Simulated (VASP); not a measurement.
# YAu (Pm-3m) in VASP: vibrations by perturbation theory with PBEsol

Aim: the vibrations by perturbation theory of YAu with PBEsol.

Program: VASP 6.6.1. These are calculated values, not measurements. Logs are shortened: lines on timing, memory, paths and dates and some standing lists are left out, and cuts for length are marked.

**1. The cell of the first run**

It takes space group Pm-3m (No. 221, cubic). Conventional cell: a = 3.553 Å, b = 3.553 Å, c = 3.553 Å, α = 90.00°, β = 90.00°, γ = 90.00°. Y (site symmetry m-3m) has 8 Au at 3.08 Å and 6 Y at 3.55 Å within 4.0 Å. Within 4.0 Å of Au (site symmetry m-3m) lie 8 Y at 3.08 Å and 6 Au at 3.55 Å.

**2. Vibrations by perturbation theory, PBEsol**

INCAR reads:

```
SYSTEM = YAu
PREC     = Accurate       ! precision mode
ENCUT    = 520            ! plane-wave cutoff, eV
EDIFF    = 1E-8           ! SCF threshold, eV
ISMEAR   = 0              ! smearing method
SIGMA    = 0.15           ! smearing width, eV
LREAL    = .FALSE.        ! projectors in reciprocal space
LASPH    = .TRUE.         ! aspherical terms in the spheres
NELM     = 80             ! most SCF steps
ALGO     = Fast           ! electronic algorithm
ISIF     = 2              ! what is computed and relaxed
LWAVE    = .FALSE.        ! write WAVECAR
LCHARG   = .FALSE.        ! write CHGCAR
GGA      = PS             ! functional
IBRION   = 8              ! ionic algorithm
NSW      = 1              ! ionic steps
```

KPOINTS reads:

```
Automatic mesh
0
G
  10 10 10
  0 0 0
```

POSCAR reads:

```
YAu
1.0
    3.5525661966      0.0000000000      0.0000000000
    0.0000000000      3.5525661966      0.0000000000
    0.0000000000      0.0000000000      3.5525661966
Y Au
1 1
Direct
    0.0000000000      0.0000000000      0.0000000000
    0.5000000000      0.5000000000      0.5000000000
```

Potentials or basis: VASP PAW PBE potentials, release 64 (Y_sv, Au).

On the command line:

```console
$ cat potpaw_PBE.64/Y_sv/POTCAR potpaw_PBE.64/Au/POTCAR > POTCAR
$ mpirun -np 1 vasp_std > vasp.out
```

OUTCAR:

```text
SYSTEM = YAu
   PREC = Accurate
   ENCUT = 520
   EDIFF = 1E-8
   ISMEAR = 0
   LREAL = .FALSE.
   LASPH = .TRUE.
   NELM = 80
   ISIF = 2
   GGA = PS
   IBRION = 8
   NSW = 1

 ion  position               nearest neighbor table
   1  0.000  0.000  0.000-   2 3.08   2 3.08   2 3.08   2 3.08   2 3.08   2 3.08   2 3.08   2 3.08

   2  0.500  0.500  0.500-   1 3.08   1 3.08   1 3.08   1 3.08   1 3.08   1 3.08   1 3.08   1 3.08

  LATTYP: Found a simple cubic cell.
 ALAT       =     3.5525661966

  Lattice vectors:

 A1 = (   3.5525661966,   0.0000000000,   0.0000000000)
 A2 = (   0.0000000000,   3.5525661966,   0.0000000000)
 A3 = (   0.0000000000,   0.0000000000,   3.5525661966)

Analysis of symmetry for initial positions (statically):
=====================================================================
 Subroutine PRICEL returns:
 Original cell was already a primitive cell.

 Routine SETGRP: Setting up the symmetry group for a
 simple cubic supercell.

 Subroutine GETGRP returns: Found 48 space group operations
 (whereof 48 operations were pure point group operations)
 out of a pool of 48 trial point group operations.

The static configuration has the point symmetry O_h .

Analysis of symmetry for dynamics (positions and initial velocities):
=====================================================================
 Subroutine PRICEL returns:
 Original cell was already a primitive cell.

 Routine SETGRP: Setting up the symmetry group for a
 simple cubic supercell.

 Subroutine GETGRP returns: Found 48 space group operations
 (whereof 48 operations were pure point group operations)
[... 600 lines left out ...]
  -------------------------------------------------------------------------------------
  Total       -0.0734005     -0.0734005     -0.0734005     -0.0000000     -0.0000000      0.0000000
  in kB       -2.6229089     -2.6229089     -2.6229089     -0.0000000     -0.0000000      0.0000000
  external PRESSURE =      -2.6229089 kB  Pullay stress =       0.0000000 kB

 VOLUME and BASIS-vectors are now :
 -----------------------------------------------------------------------------
  energy-cutoff  :      520.00
  volume of cell :       44.84
      direct lattice vectors                 reciprocal lattice vectors
     3.552566197  0.000000000  0.000000000     0.281486662  0.000000000  0.000000000
     0.000000000  3.552566197  0.000000000     0.000000000  0.281486662  0.000000000
     0.000000000  0.000000000  3.552566197     0.000000000  0.000000000  0.281486662

 POSITION                                       TOTAL-FORCE (eV/Angst)
 -----------------------------------------------------------------------------------
      0.00000      0.00000      0.00000         0.000000      0.000000      0.000000
      1.77628      1.77628      1.77628         0.000000      0.000000      0.000000
 -----------------------------------------------------------------------------------
    total drift:                                0.000000      0.000000      0.000000

  FREE ENERGIE OF THE ION-ELECTRON SYSTEM (eV)
  ---------------------------------------------------
  free  energy   TOTEN  =       -12.4905790120 eV

  energy  without entropy=      -12.4805875724  energy(sigma->0) =      -12.48558329

[... ionic steps 2 to 3 ...]

--------------------------------------- Ionic step        4  -------------------------------------------

------------------------ aborting loop because EDIFF is reached ----------------------------------------

[... ionic steps 5 to 6 ...]

--------------------------------------- Ionic step        7  -------------------------------------------

 Free energy of the ion-electron system (eV)
  ---------------------------------------------------
  ---------------------------------------------------
  free energy    TOTEN  =        -0.28757888 eV

  energy without entropy =       -0.28757888

------------------------ aborting loop because EDIFF is reached ----------------------------------------

 INTERNAL STRAIN TENSOR  FOR ION    2  DIRECTION 1   (eV/Angst):
 -----------------------------------------------------------------------------
     0.01626  0.00000  0.00000
     0.00000 -0.00276  0.00000
     0.00000  0.00000 -0.00276

 INTERNAL STRAIN TENSOR FOR ION    2 for displacements in x,y,z  (eV/Angst):
          X           Y           Z          XY          YZ          ZX
  --------------------------------------------------------------------------------
  x     0.00000     0.00000     0.00000     0.00000     0.00000     0.00000
  y     0.00000     0.00000     0.00000     0.00000     0.00000     0.00000
  z     0.00000     0.00000     0.00000     0.00000     0.00000     0.00000

 SECOND DERIVATIVES (NOT SYMMETRIZED)
 ------------------------------------
               1X          1Y          1Z          2X          2Y          2Z
  1X    -2.340360   -0.000000    0.000000    2.340360    0.000000   -0.000000
  1Y    -0.000000   -2.340360   -0.000000    0.000000    2.340360    0.000000
  1Z    -0.000000   -0.000000   -2.340360    0.000000    0.000000    2.340360
  2X     2.318707    0.000000    0.000000   -2.318707   -0.000000   -0.000000
  2Y     0.000000    2.318707   -0.000000   -0.000000   -2.318707    0.000000
  2Z     0.000000    0.000000    2.318707   -0.000000   -0.000000   -2.318707

 Eigenvectors and eigenvalues of the dynamical matrix
 ----------------------------------------------------

   1 f  =    3.051350 THz    19.172195 2PiTHz  101.782068 cm-1    12.619362 meV
             X         Y         Z           dx          dy          dz
      0.000000  0.000000  0.000000     0.000000    0.831256   -0.000000
      1.776283  1.776283  1.776283     0.000000   -0.555889    0.000000
[... 21 lines left out ...]
   6 f/i=    0.006553 THz     0.041173 2PiTHz    0.218580 cm-1     0.027100 meV
             X         Y         Z           dx          dy          dz
      0.000000  0.000000  0.000000     0.555889   -0.000000    0.000000
      1.776283  1.776283  1.776283     0.831256   -0.000000    0.000000

--------------------------------------------------------------------------------------------------------

 ELASTIC MODULI CONTR FROM IONIC RELAXATION (kBar)
 Direction    XX          YY          ZZ          XY          YZ          ZX
 --------------------------------------------------------------------------------
 XX           0.0000      0.0000      0.0000      0.0000      0.0000      0.0000
 YY           0.0000      0.0000      0.0000      0.0000      0.0000      0.0000
 ZZ           0.0000      0.0000      0.0000      0.0000      0.0000      0.0000
 XY           0.0000      0.0000      0.0000      0.0000      0.0000      0.0000
 YZ           0.0000      0.0000      0.0000      0.0000      0.0000      0.0000
 ZX           0.0000      0.0000      0.0000      0.0000      0.0000      0.0000
 --------------------------------------------------------------------------------
```

OSZICAR:

```text
N       E                     dE             d eps       ncg     rms          rms(c)
DAV:   1     0.966230630059E+02    0.96623E+02   -0.11784E+04  1680   0.143E+03
DAV:   2    -0.103675489711E+02   -0.10699E+03   -0.10453E+03  2121   0.284E+02
DAV:   3    -0.133213916977E+02   -0.29538E+01   -0.29154E+01  2463   0.392E+01
DAV:   4    -0.133932288483E+02   -0.71837E-01   -0.71702E-01  2101   0.510E+00
[... 60 lines left out ...]
RMM:   9    -0.287575889652E+00    0.47566E-05   -0.33874E-07  7917   0.963E-04    0.264E-04
RMM:  10    -0.287578024698E+00   -0.21350E-05   -0.27094E-08  7893   0.489E-04    0.959E-05
RMM:  11    -0.287579130583E+00   -0.11059E-05    0.11495E-08  7970   0.258E-04    0.253E-05
RMM:  12    -0.287578884147E+00    0.24644E-06    0.44486E-09  8201   0.130E-04    0.897E-06
RMM:  13    -0.287578880798E+00    0.33493E-08   -0.95694E-10  8590   0.829E-05    0.196E-06
 Linear response finished
```

Wall time 9.2 min (1 thread of Oxide Virtual Turin-like, shared host); peak memory 0.32 GiB.

Results:

```
Highest phonon frequency at Γ : 102 cm⁻¹
```

Phonon frequencies in cm⁻¹ (negative: imaginary):
| q point | frequencies |
| --- | --- |
| (0.000, 0.000, 0.000) | 0 0 0 102 102 102 |

Caveat: the PAW data sets were made with another functional, which shifts forces and pressure a little; spin-orbit coupling is left out, which moves the levels of the heavy elements.
